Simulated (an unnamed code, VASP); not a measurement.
## Pt (Pt strained to the junction's net): VASP beside the unnamed code

Aim: how closely do two programs agree when they are given the same cell, functional and k mesh? The structure shown is the end of the unnamed-code relaxation below.

Main program and level: unnamed code; plane waves, with VASP 6.6.1 beside it; PBE.

## (1) Starting point

It takes space group I4/mmm (No. 139, tetragonal). The conventional cell has a = 2.859 Å, b = 2.859 Å, c = 3.871 Å, α = 90.00°, β = 90.00°, γ = 90.00°. Pt has 12 Pt at 2.80 to 2.86 Å nearest.

## (2) the unnamed code: relaxation, PBE

The unnamed code runs on its default PAW (the set named soft_2) files.

This run makes the geometry at which the two programs are then compared.

Input file input.yaml:

```yaml
crystal:
  lattice:
    - [2.859, 0.0, 0.0]
    - [0.0, 2.859, 0.0]
    - [0.0, 0.0, 3.9187343976]
  atoms:
    - { symbol: Pt, position: [0.0, 0.0, 0.0] }
    - { symbol: Pt, position: [0.5, 0.5, 0.5] }
kpoints:
  mp_grid: { grid: [12, 12, 8] }
scf:
  occupations: { method: fermi_dirac, width: 0.1 }
  max_iter: 150
hamiltonian:
  xc: pbe
relax:
  f_tol: 0.01
  max_steps: 40
  cell: { fix: [a, b, angles] }
```

Started as:

```bash
dft run input.yaml --threads 4 --pin off --max-ram 10240MiB --backend cpu --events-out ev --progress --plain --runs-dir out
```

Numbers of over 12 decimals in the logs are rounded to 6 here.

Output:

```text
Engine: dft, aarch64-unknown-linux-gnu
Pseudopotentials: kind: paw
Pseudopotential: Pt, paw, valence charge 18, recommended cutoff 420 eV (normal), Pt.paw
Functional definition: PBE
  parameter kappa = 0.804
  parameter beta = 0.066725
  exchange = pbe_x(kappa = kappa, mu = beta*pi^2/3)
  correlation = pbe_c(beta = beta)
Crystal: 2 atoms, lattice volume = 32.031 Å³
Basis set: ecut = 420 eV, 633 PW (Γ), exchange–correlation on 40×40×54 points (8 copies of the dense FFT grid, shifted against one another)
Bands: 22, of which v1, the nominal top of the filled ones, is band 18 counted from 1 (17 counted from 0)
Symmetry: 32 space group operations
Space group: I4/mmm (ITA 139), of the structure as read, at distance tolerance 3.2e-5 Å
k-points: 140 of 1152
Non-local potential: Pt, projectors of the file, l = 0: 3, l = 1: 2, l = 2: 2, l = 3: 1
PAW form: soft (Blöchl's): semilocal exchange-correlation on the pseudo side does not see the compensation charge
PAW one-centre angular grid: Pt, 590 points (default); XC on 64 Gauss nodes
Initial density: superposition of atomic densities (neutral atoms: chi_scale 0, normalization atom), corrected by the library's trained network
Initial wavefunctions: pseudopotential atomic-orbital guess
Functional: x = pbe(κ = 0.804, μ = 0.219515), c = pbe(β = 0.066725)
SCF iter   1: F=—  HF=-25046.071506 eV  |F-HF|=—  |Δ(HF+E_count)|=         —  Δρ=3.14e-3  dr2=5.08e-4  ethr=1.77e-3  ⟨swp⟩=4.8  Hψ=11669  notcnv=0
preconditioner: auto → Kerker (q_TF=auto, 2.782 Å⁻¹)  [metal: Δε(μ)=0.004 eV  Ē_g=8.809 eV  σ=0.100 eV  W_gap=0.01  n_scr=14 (ndim 8)  ℏωp=29.3 eV  f_vac=0.000  D(μ)=3.58/eV (n_scr^D=48)]
SCF iter   2: F=—  HF=-25046.073845 eV  |F-HF|=—  |Δ(HF+E_count)|=   2.34e-3  Δρ=1.74e-3  dr2=1.66e-4  ethr=1.41e-6  ⟨swp⟩=2.3  Hψ=6697  notcnv=0
SCF iter   3: F=—  HF=-25046.074169 eV  |F-HF|=—  |Δ(HF+E_count)|=   3.24e-4  Δρ=1.26e-4  dr2=1.62e-6  ethr=4.62e-7  ⟨swp⟩=2.0  Hψ=4451  notcnv=0
SCF iter   4: F=—  HF=-25046.074151 eV  |F-HF|=—  |Δ(HF+E_count)|=   1.77e-5  Δρ=5.27e-5  dr2=4.31e-7  ethr=4.51e-9  ⟨swp⟩=1.4  Hψ=3592  notcnv=0
iter 5 did not close the SCF: its close was put off for the readings that it lacked (scf_convergence_deferred on its scf_iter line)
SCF iter   5: F=-25046.074151 eV  HF=-25046.074151 eV  |F-HF|=1.94e-9  |Δ(HF+E_count)|=   1.55e-7  Δρ=8.43e-6  dr2=2.09e-8  ethr=1.20e-9  ⟨swp⟩=2.4  Hψ=3986  notcnv=0
SCF iter   6: F=-25046.074151 eV  HF=-25046.074151 eV  |F-HF|=1.89e-10  |Δ(HF+E_count)|=  8.91e-10  Δρ=2.81e-6  dr2=1.83e-9  ethr=5.81e-11  ⟨swp⟩=2.0  Hψ=9821  notcnv=0
SCF 1 converged in 6 iterations: F = -25046.074151 eV  dr2 = 1.83e-9
  greatest PAW one-centre occupation: 1.000 electrons in one spin orbital (limit 2), on the Pt atom at site 1 (counted from 0), in its partial waves of l = 0
relax step   1: F+E_penalty+E_count = -25046.07415117 eV  Δ(F+E_penalty+E_count) = +0.000e0 eV  max|allowed force component| = 6.429e-29 eV/Å  Δτ_max = 0.0000 Å  P = -5.016 GPa  Ω = 32.031 Å³  fix = [a, b, alpha, beta, gamma]  reactions: a -5.849, b -5.849 GPa  (6 SCF iters, dr2 threshold 1.00e-7 eV, accepted)
[...]
relax step   2: F+E_penalty+E_count = -25046.07510025 eV  Δ(F+E_penalty+E_count) = -9.491e-4 eV  max|allowed force component| = 1.696e-29 eV/Å  Δτ_max = 0.0000 Å  P = +0.501 GPa  Ω = 31.297 Å³  energy of the carried Pulay correction = +3.167e-4 eV  fix = [a, b, alpha, beta, gamma]  reactions: a -0.862, b -0.862 GPa  (6 SCF iters, dr2 threshold 2.00e-7 eV, accepted)
[...]
relax step   3: F+E_penalty+E_count = -25046.07839982 eV  Δ(F+E_penalty+E_count) = -3.300e-3 eV  max|allowed force component| = 7.642e-30 eV/Å  Δτ_max = 0.0000 Å  P = -2.319 GPa  Ω = 31.657 Å³  energy of the carried Pulay correction = +1.604e-4 eV  fix = [a, b, alpha, beta, gamma]  reactions: a -3.421, b -3.421 GPa  (6 SCF iters, dr2 threshold 2.00e-7 eV, accepted)
[...]
relax step   4: F+E_penalty+E_count = -25046.07840992 eV  Δ(F+E_penalty+E_count) = -1.010e-5 eV  max|allowed force component| = 6.508e-30 eV/Å  Δτ_max = 0.0000 Å  P = -2.223 GPa  Ω = 31.645 Å³  energy of the carried Pulay correction = +1.659e-4 eV  fix = [a, b, alpha, beta, gamma]  reactions: a -3.334, b -3.334 GPa  (6 SCF iters, dr2 threshold 3.31e-8 eV, accepted)
[...]
relax step   5: F+E_penalty+E_count = -25046.07823038 eV  Δ(F+E_penalty+E_count) = +1.795e-4 eV  max|allowed force component| = 9.072e-30 eV/Å  Δτ_max = 0.0000 Å  P = -2.218 GPa  Ω = 31.645 Å³  fix = [a, b, alpha, beta, gamma]  reactions: a -3.330, b -3.330 GPa  stress off target by 6.04e-3 GPa on what of the cell is left free  SCF on the basis re-selected at this cell (its energy is not comparable with the rows above)  (8 SCF iters)
basis re-selected at this cell: Δ(F+E_penalty+E_count) = +1.795e-4 eV, ΔP = +0.005 GPa vs the last step (what re-selecting the basis moved, of the pressure what is left beyond the Pulay correction that the steps carried, after the strain that the cell walked since its last selection, with what the two solves' SCF thresholds leave and, on support functions, any second-order correction that the steps lacked; it is no m [...]
SCF converged after 8 iterations
Free energy (F): -25046.078230 eV
Harris-Foulkes:  -25046.078230 eV  (|F-HF|=2.91e-11)
Internal energy: -25045.966415 eV  (E = F + TS)
E sigma→0 (E₀):  -25046.022323 eV
Entropy (-TS):   -0.111815 eV (-55.907 meV/atom)
Fermi energy:    21.957970 eV
--- Per-component energies (eV) ---
  E_band       = -300.753656
  E_kinetic    = 1273.353569
  E_local      = -3049.273340  (includes V_loc(G=0)·N_el)
  E_nonlocal   = 399.709276
  E_hartree    = 1128.366864
  E_xc         = -522.874983
  E_vxc        = -604.756411  (∫ρ·V_xc dr)
  E_paw        = -18907.766233  (= ΣΔE_a)
  E_vpaw       = -576.520901  (= ΣTr[D̂ρ^β])
  E_aug_tail   = 0.000424  (compensation charges beyond the density's cutoff)
  E_ewald      = -5367.481992
  E_smearing   = -0.111815  (= −TS)
  E_closure    = -0.000000  (closes the sum)
  Σ components = -25046.078230   (vs F -25046.078230, Δ=0.00e0)
--- Forces (eV/Å), atoms counted from 1 ---
  atom   1  Pt     0.00000000     0.00000000     0.00000000
  atom   2  Pt    -0.00000000     0.00000000    -0.00000000
  max |Σ_I F_I| component: 7.10e-30 eV/Å
--- Stress (GPa, compression-positive) ---
       -3.330221       0.000000       0.000000
        0.000000      -3.330221       0.000000
        0.000000       0.000000       0.006039
  P = ⅓ Tr σ = -2.2181 GPa (-22.181 kbar)
--- Relaxed structure (4 steps of the walk, 4 accepted, 1 SCFs on fresh bases) ---
  F+E_penalty+E_count = -25046.07823038 eV   max|allowed force component| = 9.072e-30 eV/Å   (the final SCF, on the basis selected at the relaxed cell)
  cell:  # Å, volume = 31.6446 Å³
    - [2.859, 0, 0.0]
    - [0, 2.859, 0.0]
    - [0.0, 0.0, 3.871424]
  atoms:
    - { symbol: Pt, position: [0.0, 0.0, 0.0] }
    - { symbol: Pt, position: [0.5, 0.5, 0.500000] }
```

The job ended after 5.2 s (4 threads of Arm Neoverse V1, shared host; peak memory 0.38 GiB).

The column dr2 measures how far the density is from self-consistency, as an energy; F and HF (Harris–Foulkes) agree once it is small.

## (3) VASP: single point, PBE

The same cell, functional, mesh and smearing now go to VASP, with its own data sets.

Lines of VASP's logs that name or quote its potential files are left out.

Input file INCAR:

```
SYSTEM = Pt
PREC = Accurate
ENCUT = 500
EDIFF = 1E-06
NELM = 120
ISMEAR = -1
SIGMA = 0.1
LREAL = .FALSE.
ALGO = Normal
GGA = PE
NBANDS = 16
LASPH = .TRUE.
LORBIT = 11
LWAVE = .FALSE.
LCHARG = .FALSE.
ISIF = 2
GGA_COMPAT = .FALSE.
```

Input file POSCAR:

```
Pt
1.0
    2.8590000000      0.0000000000      0.0000000000
    0.0000000000      2.8590000000      0.0000000000
    0.0000000000      0.0000000000      3.8714239112
Pt
2
Direct
    0.0000000000      0.0000000000      0.0000000000
    0.5000000000      0.5000000000      0.5000000000
```

Input file KPOINTS:

```
Automatic mesh
0
Gamma
12 12 8
0 0 0
```

The projector-augmented-wave data sets are Pt (PBE family, release 64).

Started as:

```bash
mpirun -np 1 vasp_std
```

Output:

```text
[banner, memory and clock lines left out]
running    1 mpi-ranks, on    1 nodes
 distrk:  each k-point on    1 cores,    1 groups
 distr:  one band on    1 cores,    1 groups

 POSCAR found type information on POSCAR Pt
 POSCAR found :  1 types and       2 ions
 LDA part: xc-table for (Slater+PW92), standard interpolation
 POSCAR, INCAR and KPOINTS ok, starting setup
 FFT: planning ... GRIDC
 FFT: planning ... GRID_SOFT
 FFT: planning ... GRID
 WAVECAR not read
 entering main loop
       N       E                     dE             d eps       ncg     rms          rms(c)
DAV:   1     0.967736458708E+02    0.96774E+02   -0.10067E+04  4608   0.114E+03
DAV:   2    -0.116178540207E+02   -0.10839E+03   -0.10301E+03  5112   0.246E+02
DAV:   3    -0.129963112830E+02   -0.13785E+01   -0.13717E+01  5696   0.289E+01
DAV:   4    -0.130031666202E+02   -0.68553E-02   -0.68550E-02  5560   0.211E+00
DAV:   5    -0.130032418254E+02   -0.75205E-04   -0.75205E-04  5712   0.224E-01    0.159E+01
DAV:   6    -0.123167093321E+02    0.68653E+00   -0.11890E+00  5040   0.988E+00    0.841E+00
DAV:   7    -0.122514381637E+02    0.65271E-01   -0.19536E-01  5520   0.396E+00    0.312E+00
DAV:   8    -0.122454303805E+02    0.60078E-02   -0.18716E-02  5008   0.113E+00    0.808E-01
DAV:   9    -0.122449635606E+02    0.46682E-03   -0.48374E-04  5584   0.191E-01    0.493E-02
DAV:  10    -0.122449721782E+02   -0.86176E-05   -0.88418E-06  5720   0.234E-02    0.120E-02
DAV:  11    -0.122449721600E+02    0.18199E-07   -0.16045E-07  3416   0.349E-03
   1 F= -.12244972E+02 E0= -.12188937E+02  d E =-.112071E+00
```

Parts of OUTCAR (step 3):

```text
ion  position               nearest neighbor table
   1  0.000  0.000  0.000-   2 2.80   2 2.80   2 2.80   2 2.80   2 2.80   2 2.80   2 2.80   2 2.80

  LATTYP: Found a simple tetragonal cell.
 ALAT       =     2.8590000000
 C/A-ratio  =     1.3541181921

 Subroutine GETGRP returns: Found 16 space group operations
 (whereof 16 operations were pure point group operations)

The static configuration has the point symmetry D_4h.

 Found    140 irreducible k-points:

   k-points           NKPTS =    140   k-points in BZ     NKDIM =    140   number of bands    NBANDS=     16

   dimension x,y,z NGX =    24 NGY =   24 NGZ =   28
   dimension x,y,z NGXF=    48 NGYF=   48 NGZF=   56

   ENCUT  =  500.0 eV  36.75 Ry    6.06 a.u.   5.21  5.21  7.06*2*pi/ulx,y,z

   NELECT =      20.0000    total number of electrons

 k-points in reciprocal lattice and weights: Automatic mesh
   0.00000000  0.00000000  0.00000000       0.001
   0.08333333  0.00000000  0.00000000       0.003
   0.16666667  0.00000000  0.00000000       0.003
   0.25000000  0.00000000  0.00000000       0.003
   0.33333333  0.00000000  0.00000000       0.003
   0.41666667  0.00000000  0.00000000       0.003
   0.50000000  0.00000000  0.00000000       0.002
   0.08333333  0.08333333  0.00000000       0.003
   0.16666667  0.08333333  0.00000000       0.007
[...]
0.50000000  0.41666667  0.50000000       0.003
   0.50000000  0.50000000  0.50000000       0.001

 average (electrostatic) potential at core
       1 -63.6263       2 -63.6263

 E-fermi :  10.3736

 k-point     1 :       0.0000    0.0000    0.0000
  band No.  band energies     occupation
    ...
      5       6.7213      2.00000
      6       7.1818      2.00000
      7       8.5788      2.00000
      8       9.1071      1.99999
      9      10.3499      1.11802
     10      10.8294      0.02075
     11      10.8294      0.02075
     12      12.7980      0.00000
     13      19.4617      0.00000
     14      21.0975      0.00000
    ...

 k-point     2 :       0.0833    0.0000    0.0000
  band No.  band energies     occupation
    ...
      6       7.2571      2.00000
      7       8.5098      2.00000
      8       9.0975      1.99999
      9      10.0682      1.90991
     10      10.1658      1.77738
     11      10.7521      0.04441
     12      13.7331      0.00000
     13      18.7888      0.00000
     14      21.1114      0.00000
     15      21.4909      0.00000
    ...

 k-point     3 :       0.1667    0.0000    0.0000
  band No.  band energies     occupation
    ...
      6       7.4247      2.00000
      7       8.3310      2.00000
      8       8.9384      2.00000
      9       9.1231      1.99999
     10       9.7014      1.99759
     11      10.5268      0.35545
     12      15.3821      0.00000
     13      17.3402      0.00000
     14      20.9611      0.00000
     15      22.5787      0.00000
    ...

  Total       -0.7451937     -0.7451937     -0.0882797      0.0000000      0.0000000     -0.0000000
  in kB      -37.7294722    -37.7294722     -4.4696393      0.0000000      0.0000000     -0.0000000
  external PRESSURE =     -26.6428612 kB  Pullay stress =       0.0000000 kB

  energy-cutoff  :      500.00
  volume of cell :       31.64
      direct lattice vectors                 reciprocal lattice vectors
     2.859000000  0.000000000  0.000000000     0.349772648  0.000000000  0.000000000
     0.000000000  2.859000000  0.000000000     0.000000000  0.349772648  0.000000000
     0.000000000  0.000000000  3.871423911     0.000000000  0.000000000  0.258302894

 POSITION                                       TOTAL-FORCE (eV/Angst)
 -----------------------------------------------------------------------------------
      0.00000      0.00000      0.00000         0.000000      0.000000     -0.000000
      1.42950      1.42950      1.93571        -0.000000     -0.000000      0.000000
 -----------------------------------------------------------------------------------
    total drift:                                0.000000      0.000000     -0.000000

  FREE ENERGIE OF THE ION-ELECTRON SYSTEM (eV)
  ---------------------------------------------------
  free  energy   TOTEN  =       -12.2449721600 eV

  energy  without entropy=      -12.1329008963  energy(sigma->0) =      -12.18893653

 total charge
# of ion       s       p       d       tot
------------------------------------------
    1        0.614   0.553   8.012   9.179
    2        0.614   0.553   8.012   9.179
--------------------------------------------------
tot          1.227   1.107  16.024  18.357

[... 3 further parts left out ...]
```

The run ends at a pressure of -2.66 GPa.

## (4) Side by side

Known differences besides the potentials themselves: the data sets hold 36 valence electrons in the unnamed code (on its default PAW (the set named soft_2) files) and 20 in VASP; the cutoff is 420 eV in the unnamed code and 500 eV in VASP; the unnamed code's pressure holds a Pulay correction, VASP's none. Total energies have different zeros and are not compared.

Both answers:

| quantity | unnamed code | VASP | difference |
| --- | --- | --- | --- |
| pressure (GPa) | -2.22 | -2.66 | +0.45 |

## (5) Outcome

```yaml
difference_in_pressure_single_point_pbe: 0.45 GPa
```

What this shows: The difference in pressure is 0.45 GPa (single point, PBE), within the 1 GPa picked in this series as the mark of a large difference. The data sets hold unlike numbers of valence electrons (36 in the unnamed code and 20 in VASP), so part of the differences may come from the potentials. How closely two codes agree says nothing of how well the functional describes the real material.

[Lines on the potential files, build, host, timing and source positions are cut from VASP's logs without a mark.]

[Logs are printed without paths, hosts, clocks, repeated set-up lines and the standing remarks that a program may print on its own settings, such as how far it seeks lower states.]

[Hosts, paths, dates, database ids (printed as entryN), source tags and the programs' standing remarks are cut or masked in the printed files.]

[VASP runs that did not converge can be left out without a line of their own.]
